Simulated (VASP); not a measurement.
Given:

```xyz
2
Lattice="0.0000 2.1234 2.1234 2.0385 0.0000 2.1234 2.0385 2.1234 0.0000" Properties=species:S:1:pos:R:3 pbc="T T T"
Mg     0.0000     0.0000     0.0000
O      2.0385     2.1234     2.1234
```

The numbers are results of PBE GGA, VASP's PBE PAW potentials (set 64) (plane waves; VASP 6.6.1), not measurements. Settings: 600 eV cut-off, 10×10×10 Γ-centred mesh, Gaussian smearing of 0.050 eV, potentials Mg O.

Problem. Give the stress tensor in GPa (positive for a compressed cell).

Solution. 
```
13.91   0.00   0.00
 0.00   3.70   0.00
 0.00   0.00   3.70
```
The pressure is its mean diagonal, 7.10 GPa.

The compound is MgO in the rock salt structure. This cell was strained or had an atom moved on purpose.
